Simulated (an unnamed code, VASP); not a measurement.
Si2B2C: VASP beside the unnamed code

The input INCAR:

```
SYSTEM = Si2B2C
PREC = Accurate ; ENCUT = 600
EDIFF = 1E-6 ; ISMEAR = 0
SIGMA = 0.1 ; LREAL = .FALSE.
LASPH = .TRUE. ; NELM = 80
ALGO = Normal ; ISIF = 3
LWAVE = .FALSE. ; LCHARG = .FALSE.
GGA = PE ; IBRION = 2
NSW = 90 ; EDIFFG = -0.04
```

KPOINTS

```
regular mesh
0
G
  6 6 4
  0 0 0
```

File POSCAR:

```
Si2B2C
1.0
    3.9976192800      0.0000000000      0.0000000000
   -1.9988096400      3.4620398500      0.0000000000
    0.0000000000      0.0000000000      4.1034373400
Si B C
2 2 1
Direct
    0.3333333300      0.6666666700      0.8368567900
    0.6666666700      0.3333333300      0.1631432100
    0.3333333300      0.6666666700      0.3425976500
    0.6666666700      0.3333333300      0.6574023500
    0.0000000000      0.0000000000      0.0000000000
```

Input for the unnamed code:

```yaml
crystal:
  lattice:
    - [3.99761928, 0.0, 0.0]
    - [-1.99880964, 3.46203985, 0.0]
    - [0.0, 0.0, 4.10343734]
  atoms:
    - { symbol: Si, position: [0.33333333, 0.66666667, 0.83685679] }
    - { symbol: Si, position: [0.66666667, 0.33333333, 0.16314321] }
    - { symbol: B, position: [0.33333333, 0.66666667, 0.34259765] }
    - { symbol: B, position: [0.66666667, 0.33333333, 0.65740235] }
    - { symbol: C, position: [0.0, 0.0, 0.0] }
basis:
  ecutwfc: 420
kpoints:
  mp_grid: { grid: [6, 6, 4] }
hamiltonian:
  xc: pbe
scf:
  occupations: { method: gaussian, width: 0.1 }
  lower_state_search: "off"
output:
  forces: true
  stress: true
  eigenvalues: true
relax:
  adjacent_minimum: "off"
  f_tol: 0.04
  max_steps: 70
  cell: { stress_tol: 0.4 }
```

Alike in both runs: task relaxation of cell and atoms; functional PBE; k mesh 6 × 6 × 4; occupations gaussian, width 0.1 eV; no spin polarisation.

|  | VASP | unnamed code |
| --- | --- | --- |
| version | VASP 6.6.1 | unnamed code |
| potentials or method | VASP PAW PBE potentials, release 64 (Si, B, C) | scalar-relativistic, plane waves, PAW |
| plane-wave cutoff (eV) | 600 | 420 |
| valence electrons in the cell | 18 | 18 |

|  | VASP | unnamed code | unnamed code less VASP |
| --- | --- | --- | --- |
| gap on the k mesh at the Fermi level, each at its own relaxed structure (eV) | none | none | - |
| relaxed volume (Å³/atom) | 8.80 | 10.71 | +1.911 |
| relaxed cell length with the largest relative difference (Å) | 2.978 | 3.411 | +0.4328 |
| energy change over the relaxation (meV/atom) | -1209 | -310 | +899.2 |

A gap of «none» marks a metal or a gap that the smearing closes. One of these differences is far larger than is usual between the two programs; its cause wasn't traced.

Caveats: the k mesh is coarse (spacing up to 0.38 Å⁻¹), so the values aren't converged; the volume moved by over 15 % (VASP).

Cost of the runs:

|  | VASP | unnamed code |
| --- | --- | --- |
| wall time | not given | 35 s |
| run on | 1 core | 1 thread |
| processor | Intel Xeon Platinum 8488C (Sapphire Rapids) | Arm Neoverse V1 |
| launch command | `mpirun -np 1 vasp_std > vasp.out` | `dft run input.yaml --threads 1 --pin off --max-ram 2560MiB --backend cpu --events-out ev --progress --plain --runs-dir out` |

Each time is that of a single run on a shared host, so it is rough. The unnamed code's time covers its whole relaxation, of 21 steps. The unnamed code was a development build.
